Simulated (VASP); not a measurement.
OSZICAR of a VASP run on NaF (rock salt):

File OSZICAR:
```
       N       E                     dE             d eps       ncg     rms          rms(c)
DAV:   1     0.124129238160E+03    0.12413E+03   -0.93628E+03  1244   0.197E+03
DAV:   2    -0.299440957937E+01   -0.12712E+03   -0.11925E+03  1297   0.419E+02
DAV:   3    -0.865572717556E+01   -0.56613E+01   -0.56475E+01  1391   0.898E+01
DAV:   4    -0.870395749209E+01   -0.48230E-01   -0.48222E-01  1385   0.863E+00
DAV:   5    -0.870437521575E+01   -0.41772E-03   -0.41772E-03  1385   0.822E-01    0.580E+00
DAV:   6    -0.774787990041E+01    0.95650E+00   -0.33706E+00  1611   0.240E+01    0.164E+00
DAV:   7    -0.773651594841E+01    0.11364E-01   -0.49314E-02  1289   0.327E+00    0.104E+00
DAV:   8    -0.773563161610E+01    0.88433E-03   -0.18643E-02  1262   0.288E+00    0.967E-02
DAV:   9    -0.773594409252E+01   -0.31248E-03   -0.22617E-03  1764   0.834E-01    0.468E-02
DAV:  10    -0.773596738910E+01   -0.23297E-04   -0.27491E-04  1271   0.256E-01    0.813E-03
DAV:  11    -0.773597004769E+01   -0.26586E-05   -0.13187E-05  1319   0.520E-02    0.485E-03
DAV:  12    -0.773596943673E+01    0.61095E-06   -0.29224E-06  1340   0.187E-02
   1 F= -.28325366E+01 E0= -.28325366E+01  d E =-.283254E+01
```

**Question.** Which electronic solver shows in the log?

**Answer.** It is blocked Davidson (ALGO = Normal, or the opening steps of other solvers). The INCAR had ALGO = Normal.

**Question.** Can the final energy be trusted as converged?

**Answer.** Self-consistency was reached. It stopped with EDIFF = 1E-6, NELM = 100, NSW = 40 and EDIFFG = -0.02 after 1 ionic step (PBE GGA, plane waves, VASP's PBE PAW potentials (set 64)).

The compound is NaF in the rock salt structure. This run is itself a relaxation under an external pressure of 45 GPa, so F on the last line is the enthalpy: the last electronic energy plus the pressure–volume term.
